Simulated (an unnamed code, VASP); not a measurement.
# Cross-check of PtSe2 between VASP and the unnamed code, part 2 of 3

Wanted: the spread between two codes on one cell, functional and k mesh. The cell is taken from a series of runs on this material, whose earlier steps may have relaxed, scaled, displaced or heated it; both programs get it as it stands.

VASP 6.6.1 and the unnamed code.

So far: The starting structure; the unnamed code: zone-centre phonons, PBE, pair 1.

### 3. VASP: zone-centre phonons, PBE, pair 1

Level of this step: PBE; plane waves and PAW (Pt, Se) (VASP).

The same cell, functional and mesh now go to VASP, with its own data sets.

Lines of VASP's logs that name or quote its potential files are left out.

The input, INCAR:

```
SYSTEM = PtSe2
PREC = Accurate
ENCUT = 500
EDIFF = 1E-08
NELM = 120
ISMEAR = 0
SIGMA = 0.01
LREAL = .FALSE.
ALGO = Normal
GGA = PE
NBANDS = 17
LASPH = .TRUE.
LORBIT = 11
LWAVE = .FALSE.
LCHARG = .FALSE.
ISIF = 2
IBRION = 8
GGA_COMPAT = .FALSE.
EFERMI = MIDGAP
NELMDL = -8
KPAR = 2
```

The input, POSCAR:

```
PtSe2
1.0
    3.8606001415      0.0000000000      0.0000000000
   -1.9303000708      3.3433777964      0.0000000000
    0.0000000000      0.0000000000     29.9272000000
Pt Se
1 2
Direct
    0.0000000000      0.0000000000      0.3341441899
    0.3333333333      0.6666666667      0.3758203613
    0.6666666667      0.3333333333      0.2924680185
```

The input, KPOINTS:

```
Automatic mesh
0
Gamma
9 9 1
0 0 0
```

Potentials, in the order of the species: Pt and Se (PBE family, release 64).

The run is started by

```
mpirun -np 2 vasp_std
```

Numbers of over 12 decimals in the logs are rounded to 6 here.

What it wrote:

```text
[banner, memory and clock lines left out]
running    2 mpi-ranks, on    1 nodes
 distrk:  each k-point on    1 cores,    2 groups
 distr:  one band on    1 cores,    1 groups

 POSCAR found type information on POSCAR PtSe
 POSCAR found :  2 types and       3 ions
 LDA part: xc-table for (Slater+PW92), standard interpolation
 POSCAR, INCAR and KPOINTS ok, starting setup
 FFT: planning ... GRIDC
 FFT: planning ... GRID_SOFT
 FFT: planning ... GRID
 WAVECAR not read
 entering main loop
       N       E                     dE             d eps       ncg     rms          rms(c)
DAV:   1     0.169826305092E+03    0.16983E+03   -0.64480E+03   408   0.863E+02
DAV:   2     0.529993494658E+01   -0.16453E+03   -0.15540E+03   704   0.149E+02
DAV:   3    -0.147436651278E+02   -0.20044E+02   -0.19947E+02   489   0.682E+01
DAV:   4    -0.150851517653E+02   -0.34149E+00   -0.34062E+00   556   0.106E+01
DAV:   5    -0.150911463747E+02   -0.59946E-02   -0.59898E-02   558   0.130E+00
DAV:   6    -0.150913266844E+02   -0.18031E-03   -0.18029E-03   573   0.208E-01
DAV:   7    -0.150913355111E+02   -0.88268E-05   -0.88266E-05   623   0.391E-02
DAV:   8    -0.150913358429E+02   -0.33182E-06   -0.33172E-06   580   0.582E-03    0.111E+01
DAV:   9    -0.144913992513E+02    0.59994E+00   -0.53573E+00   490   0.208E+01    0.659E+00
DAV:  10    -0.142774161753E+02    0.21398E+00   -0.14866E+00   466   0.116E+01    0.298E+00
DAV:  11    -0.142404607094E+02    0.36955E-01   -0.10505E-01   549   0.275E+00    0.739E-01
DAV:  12    -0.142351402156E+02    0.53205E-02   -0.24482E-02   567   0.135E+00    0.200E-01
DAV:  13    -0.142353367069E+02   -0.19649E-03   -0.18106E-03   547   0.275E-01    0.137E-01
DAV:  14    -0.142354821813E+02   -0.14547E-03   -0.22233E-04   536   0.136E-01    0.631E-02
[...]
DAV:  23    -0.142355514462E+02   -0.14076E-05   -0.20399E-08   439   0.778E-04    0.310E-04
DAV:  24    -0.142355525855E+02   -0.11393E-05   -0.21052E-08   435   0.328E-04    0.344E-04
DAV:  25    -0.142355529695E+02   -0.38398E-06   -0.87509E-09   435   0.322E-04    0.522E-05
DAV:  26    -0.142355532344E+02   -0.26489E-06   -0.18273E-09   432   0.149E-04    0.769E-05
DAV:  27    -0.142355533141E+02   -0.79702E-07    0.52697E-10   417   0.550E-05    0.359E-05
DAV:  28    -0.142355534206E+02   -0.10649E-06   -0.43162E-10   387   0.868E-05    0.442E-05
DAV:  29    -0.142355534338E+02   -0.13217E-07    0.80488E-10   442   0.389E-05    0.784E-06
DAV:  30    -0.142355534416E+02   -0.78376E-08    0.84730E-10   356   0.191E-05
   1 F= -.14235553E+02 E0= -.14235553E+02  d E =0.000000E+00
 Linear response reoptimize wavefunctions to high precision
DAV:   1    -0.142355534434E+02   -0.17519E-08    0.86271E-10   422   0.101E-05
DAV:   2    -0.142355534434E+02   -0.47294E-10    0.88401E-10   427   0.228E-06
 Linear response DOF=           4
 Linear response progress:
  Degree of freedom:   1/  4
       N       E                     dE             d eps       ncg     rms          rms(c)
RMM:   1    -0.253787995550E+00   -0.25379E+00   -0.25260E-01  1537   0.330E+00
RMM:   2    -0.247455742553E+00    0.63323E-02   -0.75412E-03  1315   0.519E-01    0.204E-01
RMM:   3    -0.247300637639E+00    0.15510E-03   -0.43096E-04  1287   0.125E-01    0.124E-01
RMM:   4    -0.247809194177E+00   -0.50856E-03   -0.69408E-04  1340   0.146E-01    0.218E-02
RMM:   5    -0.247784391266E+00    0.24803E-04   -0.40177E-05  1348   0.391E-02    0.987E-03
RMM:   6    -0.247785414747E+00   -0.10235E-05   -0.10414E-05  1403   0.174E-02    0.184E-03
RMM:   7    -0.247773474796E+00    0.11940E-04   -0.14508E-06  1422   0.663E-03    0.117E-03
RMM:   8    -0.247765585176E+00    0.78896E-05   -0.26163E-07  1415   0.196E-03    0.235E-04
RMM:   9    -0.247763121653E+00    0.24635E-05   -0.30574E-07  1509   0.759E-04    0.197E-04
RMM:  10    -0.247763746534E+00   -0.62488E-06   -0.20636E-07  1470   0.481E-04    0.367E-05
RMM:  11    -0.247764101282E+00   -0.35475E-06   -0.83680E-08  1520   0.115E-04    0.151E-05
RMM:  12    -0.247764242627E+00   -0.14135E-06   -0.36000E-08  1501   0.356E-05    0.200E-06
RMM:  13    -0.247764251283E+00   -0.86559E-08   -0.96860E-09  1589   0.112E-05    0.293E-06
 first order change of Fermi-energy   0.33688E-03
 force on displaced ion       1 direction 1 : -12.428   0.000   0.000
 Linear response progress:
  Degree of freedom:   2/  4
       N       E                     dE             d eps       ncg     rms          rms(c)
RMM:   1    -0.289524635371E+00   -0.28952E+00   -0.25586E-01   744   0.331E+00
RMM:   2    -0.283138757937E+00    0.63859E-02   -0.75410E-03   639   0.549E-01    0.213E-01
RMM:   3    -0.282867499100E+00    0.27126E-03   -0.80530E-04   666   0.160E-01    0.123E-01
RMM:   4    -0.283304182317E+00   -0.43668E-03   -0.78760E-04   714   0.152E-01    0.353E-02
RMM:   5    -0.283367638515E+00   -0.63456E-04   -0.46606E-05   710   0.372E-02    0.177E-02
RMM:   6    -0.283343388621E+00    0.24250E-04   -0.45833E-05   688   0.344E-02    0.474E-03
RMM:   7    -0.283341880871E+00    0.15078E-05   -0.44472E-06   709   0.118E-02    0.201E-03
RMM:   8    -0.283312927847E+00    0.28953E-04   -0.23089E-07   734   0.265E-03    0.393E-04
RMM:   9    -0.283315987746E+00   -0.30599E-05   -0.15370E-08   741   0.449E-04    0.187E-04
RMM:  10    -0.283315091630E+00    0.89612E-06   -0.43120E-08   734   0.405E-04    0.971E-05
RMM:  11    -0.283314586603E+00    0.50503E-06   -0.16022E-07   734   0.217E-04    0.807E-05
RMM:  12    -0.283315219710E+00   -0.63311E-06   -0.30959E-07   732   0.244E-04    0.336E-05
RMM:  13    -0.283315608863E+00   -0.38915E-06   -0.30959E-07   764   0.146E-04    0.257E-05
RMM:  14    -0.283315226113E+00    0.38275E-06   -0.42160E-07   758   0.108E-04    0.127E-05
RMM:  15    -0.283315253729E+00   -0.27616E-07   -0.15574E-07   777   0.492E-05    0.782E-06
RMM:  16    -0.283315283787E+00   -0.30058E-07   -0.13047E-08   787   0.539E-05    0.515E-06
RMM:  17    -0.283315249198E+00    0.34589E-07   -0.96597E-08   785   0.271E-05    0.391E-06
RMM:  18    -0.283315271189E+00   -0.21990E-07   -0.37247E-08   783   0.207E-05    0.898E-07
RMM:  19    -0.283315279039E+00   -0.78503E-08   -0.34750E-08   688   0.667E-06    0.499E-07
 first order change of Fermi-energy   0.95156E-03
 force on displaced ion       1 direction 3 :  -0.000   0.000 -15.198
 Linear response progress:
  Degree of freedom:   3/  4
       N       E                     dE             d eps       ncg     rms          rms(c)
RMM:   1    -0.768624198510E-01   -0.76862E-01    0.62253E-02  3343   0.150E+00
RMM:   2    -0.760458526839E-01    0.81657E-03   -0.22004E-03  2221   0.244E-01    0.104E-01
RMM:   3    -0.760229185669E-01    0.22934E-04   -0.10673E-04  2260   0.521E-02    0.597E-02
RMM:   4    -0.760483099992E-01   -0.25391E-04   -0.29148E-05  2382   0.365E-02    0.593E-03
RMM:   5    -0.760403183548E-01    0.79916E-05   -0.90435E-07  2476   0.601E-03    0.206E-03
RMM:   6    -0.760350549100E-01    0.52634E-05   -0.43794E-07  2502   0.228E-03    0.406E-04
RMM:   7    -0.760358726982E-01   -0.81779E-06   -0.11375E-07  2517   0.694E-04    0.136E-04
RMM:   8    -0.760360059411E-01   -0.13324E-06   -0.49337E-08  2557   0.226E-04    0.628E-05
RMM:   9    -0.760359683423E-01    0.37599E-07   -0.46071E-08  2538   0.836E-05    0.337E-05
RMM:  10    -0.760359356869E-01    0.32655E-07   -0.27216E-08  2489   0.759E-05    0.648E-06
RMM:  11    -0.760359559466E-01   -0.20260E-07   -0.42715E-08  2651   0.159E-05    0.394E-06
RMM:  12    -0.760359728472E-01   -0.16901E-07   -0.34192E-08  2497   0.898E-06    0.153E-06
RMM:  13    -0.760359783873E-01   -0.55401E-08   -0.27625E-08  2410   0.595E-06    0.414E-07
 first order change of Fermi-energy   0.27641E-03
 force on displaced ion       2 direction 1 :  -7.085   0.000   0.002
 Linear response progress:
  Degree of freedom:   4/  4
       N       E                     dE             d eps       ncg     rms          rms(c)
RMM:   1    -0.112176627022E+00   -0.11218E+00    0.52642E-02   924   0.143E+00
RMM:   2    -0.111164410890E+00    0.10122E-02   -0.21111E-03   661   0.242E-01    0.143E-01
RMM:   3    -0.110976292956E+00    0.18812E-03   -0.16179E-04   709   0.572E-02    0.891E-02
RMM:   4    -0.110868791184E+00    0.10750E-03   -0.10561E-04   727   0.566E-02    0.177E-02
RMM:   5    -0.110886856129E+00   -0.18065E-04   -0.14405E-05   732   0.213E-02    0.788E-03
RMM:   6    -0.110911075544E+00   -0.24219E-04   -0.15232E-06   715   0.554E-03    0.253E-03
RMM:   7    -0.110920025814E+00   -0.89503E-05   -0.22363E-07   737   0.246E-03    0.846E-04
RMM:   8    -0.110919501475E+00    0.52434E-06    0.16272E-08   737   0.108E-03    0.387E-04
RMM:   9    -0.110920957457E+00   -0.14560E-05   -0.10576E-08   738   0.587E-04    0.238E-04
RMM:  10    -0.110924247011E+00   -0.32896E-05   -0.50804E-08   726   0.462E-04    0.167E-04
RMM:  11    -0.110927195461E+00   -0.29484E-05   -0.13799E-07   747   0.494E-04    0.738E-05
RMM:  12    -0.110928093990E+00   -0.89853E-06   -0.65158E-07   778   0.294E-04    0.366E-05
RMM:  13    -0.110928288188E+00   -0.19420E-06   -0.66889E-07   760   0.149E-04    0.234E-05
RMM:  14    -0.110928373044E+00   -0.84857E-07   -0.11406E-07   789   0.114E-04    0.123E-05
RMM:  15    -0.110928409798E+00   -0.36754E-07   -0.27293E-08   786   0.550E-05    0.680E-06
RMM:  16    -0.110928419967E+00   -0.10169E-07    0.62423E-08   787   0.448E-05    0.341E-06
RMM:  17    -0.110928439945E+00   -0.19978E-07   -0.57169E-08   764   0.299E-05    0.244E-06
RMM:  18    -0.110928447772E+00   -0.78263E-08   -0.79799E-09   708   0.121E-05    0.113E-06
 first order change of Fermi-energy  -0.62964E+00
 force on displaced ion       2 direction 3 :   0.000  -0.000  -8.984
 Linear response finished
```

From OUTCAR (step 3):

```text
ion  position               nearest neighbor table
   1  0.000  0.000  0.334-   2 2.55   3 2.55   3 2.55   2 2.55   3 2.55   2 2.55
   2  0.333  0.667  0.376-   1 2.55   1 2.55   1 2.55
   3  0.667  0.333  0.292-   1 2.55   1 2.55   1 2.55

  LATTYP: Found a hexagonal cell.
 ALAT       =     3.8606001415
 C/A-ratio  =     7.7519553704

 Subroutine GETGRP returns: Found 12 space group operations
 (whereof  6 operations were pure point group operations)

The static configuration has the point symmetry C_3v.
 The point group associated with its full space group is D_3d.

 Found     12 irreducible k-points:

   k-points           NKPTS =     12   k-points in BZ     NKDIM =     12   number of bands    NBANDS=     17

   dimension x,y,z NGX =    28 NGY =   28 NGZ =  224
   dimension x,y,z NGXF=    56 NGYF=   56 NGZF=  448

   ENCUT  =  500.0 eV  36.75 Ry    6.06 a.u.   7.04  7.04 54.56*2*pi/ulx,y,z

   NELECT =      22.0000    total number of electrons

 k-points in reciprocal lattice and weights: Automatic mesh
   0.00000000  0.00000000  0.00000000       0.012
   0.11111111 -0.00000000  0.00000000       0.074
   0.22222222  0.00000000  0.00000000       0.074
   0.33333333 -0.00000000  0.00000000       0.074
   0.44444444  0.00000000  0.00000000       0.074
   0.11111111  0.11111111  0.00000000       0.074
   0.22222222  0.11111111  0.00000000       0.148
   0.33333333  0.11111111  0.00000000       0.148
   0.44444444  0.11111111  0.00000000       0.074
   0.22222222  0.22222222  0.00000000       0.074
   0.33333333  0.22222222  0.00000000       0.148
   0.33333333  0.33333333  0.00000000       0.025

 average (electrostatic) potential at core
       1 -78.0273       2 -62.0806       3 -62.0806

  Total       -2.0476008     -2.0476008     -0.0190307      0.0000000      0.0000000      0.0000000
  in kB       -8.4927729     -8.4927729     -0.0789329      0.0000000      0.0000000      0.0000000
  external PRESSURE =      -5.6881596 kB  Pullay stress =       0.0000000 kB

  energy-cutoff  :      500.00
  volume of cell :      386.28
      direct lattice vectors                 reciprocal lattice vectors
     3.860600141  0.000000000  0.000000000     0.259027085  0.149549357  0.000000000
    -1.930300071  3.343377796  0.000000000     0.000000000  0.299098714  0.000000000
     0.000000000  0.000000000 29.927200000     0.000000000  0.000000000  0.033414419

 POSITION                                       TOTAL-FORCE (eV/Angst)
 -----------------------------------------------------------------------------------
      0.00000      0.00000     10.00000         0.000000      0.000000      0.000000
     -0.00000      2.22892     11.24725        -0.000000      0.000000     -0.002130
      1.93030      1.11446      8.75275         0.000000      0.000000      0.002130
 -----------------------------------------------------------------------------------
    total drift:                               -0.000000      0.000000     -0.000030

 Eigenvectors and eigenvalues of the dynamical matrix
 ----------------------------------------------------

   1 f  =    6.524951 THz    40.997476 2PiTHz  217.648936 cm-1    26.985017 meV
             X         Y         Z           dx          dy          dz
      0.000000  0.000000 10.000000    -0.000000   -0.000000   -0.668752
     -0.000000  2.228919 11.247251    -0.000000   -0.000000    0.525724
      1.930300  1.114459  8.752749     0.000000    0.000000    0.525724

   2 f  =    5.898194 THz    37.059445 2PiTHz  196.742571 cm-1    24.392959 meV
             X         Y         Z           dx          dy          dz
      0.000000  0.000000 10.000000     0.438044   -0.505657    0.000000
     -0.000000  2.228919 11.247251    -0.344120    0.397236   -0.000000
      1.930300  1.114459  8.752749    -0.344120    0.397236   -0.000000

   3 f  =    5.898194 THz    37.059445 2PiTHz  196.742571 cm-1    24.392959 meV
             X         Y         Z           dx          dy          dz
      0.000000  0.000000 10.000000    -0.505657   -0.438044    0.000000
     -0.000000  2.228919 11.247251     0.397236    0.344120   -0.000000
      1.930300  1.114459  8.752749     0.397236    0.344120    0.000000

   4 f  =    5.663948 THz    35.587638 2PiTHz  188.928984 cm-1    23.424198 meV
             X         Y         Z           dx          dy          dz
      0.000000  0.000000 10.000000    -0.000000   -0.000000   -0.000000
     -0.000000  2.228919 11.247251    -0.000000   -0.000000    0.707107
      1.930300  1.114459  8.752749     0.000000    0.000000   -0.707107

   5 f  =    4.964085 THz    31.190269 2PiTHz  165.584067 cm-1    20.529799 meV
             X         Y         Z           dx          dy          dz
      0.000000  0.000000 10.000000     0.000000    0.000000    0.000000
     -0.000000  2.228919 11.247251    -0.462994    0.534450    0.000000
      1.930300  1.114459  8.752749     0.462994   -0.534450    0.000000

   6 f  =    4.964085 THz    31.190269 2PiTHz  165.584067 cm-1    20.529799 meV
             X         Y         Z           dx          dy          dz
      0.000000  0.000000 10.000000     0.000000    0.000000    0.000000
     -0.000000  2.228919 11.247251    -0.534450   -0.462994   -0.000000
      1.930300  1.114459  8.752749     0.534450    0.462994    0.000000

   7 f/i=    0.000892 THz     0.005603 2PiTHz    0.029745 cm-1     0.003688 meV
             X         Y         Z           dx          dy          dz
      0.000000  0.000000 10.000000     0.000000    0.000000    0.743485
     -0.000000  2.228919 11.247251     0.000000    0.000000    0.472879
      1.930300  1.114459  8.752749     0.000000    0.000000    0.472879

   8 f/i=    0.001218 THz     0.007652 2PiTHz    0.040624 cm-1     0.005037 meV
             X         Y         Z           dx          dy          dz
      0.000000  0.000000 10.000000    -0.669101    0.323626    0.000000
     -0.000000  2.228919 11.247251    -0.425862    0.205978    0.000000
      1.930300  1.114459  8.752749    -0.425862    0.205978    0.000000

   9 f/i=    0.001218 THz     0.007652 2PiTHz    0.040624 cm-1     0.005037 meV
             X         Y         Z           dx          dy          dz
      0.000000  0.000000 10.000000    -0.323626   -0.669101    0.000000
     -0.000000  2.228919 11.247251    -0.205978   -0.425862    0.000000
      1.930300  1.114459  8.752749    -0.205978   -0.425862    0.000000

 ELASTIC MODULI CONTR FROM IONIC RELAXATION (kBar)
 Direction    XX          YY          ZZ          XY          YZ          ZX
 --------------------------------------------------------------------------------
 XX        -109.4191    -71.2198   -109.8562      0.0000     45.1308     -0.0000
 YY         -71.2198   -109.4191   -109.8562      0.0000    -45.1308      0.0000
 ZZ        -109.8562   -109.8562   -133.6188      0.0000      0.0000     -0.0000
 XY           0.0000      0.0000      0.0000    -19.0997      0.0000     42.2454
 YZ          45.1308    -45.1308      0.0000      0.0000   -106.6402      0.0000
 ZX          -0.0000      0.0000     -0.0000     42.2454      0.0000    -93.4399
 --------------------------------------------------------------------------------
```

### 4. Side by side

Known differences besides the potentials themselves: fixed occupations in the unnamed code, narrow Gaussian smearing in VASP; the unnamed code cuts the interaction across the vacuum, VASP repeats the sheet without a dipole correction; the data sets hold 50 valence electrons in the unnamed code (on its PAW soft_1 files) and 22 in VASP; the cutoff is 420 eV in the unnamed code and 500 eV in VASP. Total energies have different zeros and are not compared.

Compared:

```csv
quantity,unnamed code,VASP,difference
optical mode 1 to 2 (cm⁻¹),165.5,165.6,-0.06 %
optical mode 3 (cm⁻¹),188.6,188.9,-0.16 %
optical mode 4 to 5 (cm⁻¹),196.3,196.7,-0.21 %
optical mode 6 (cm⁻¹),217.3,217.6,-0.15 %
```

Modes are paired by rising frequency, not by their patterns, so a pair may set unlike modes beside each other; they are those without the splitting of longitudinal modes. Where the cell holds vacuum, a pressure given here is an average over it and none of the material.

(Continued in part 3 of 3.)

[Lines on the potential files, build, host, timing and source positions are cut from VASP's logs without a mark.]

[Logs are printed without paths, hosts, clocks, repeated set-up lines and the standing remarks that a program may print on its own settings, such as how far it seeks lower states.]

[Hosts, paths, dates, database ids (printed as entryN), source tags and the programs' standing remarks are cut or masked in the printed files.]

[VASP runs that did not converge can be left out without a line of their own.]
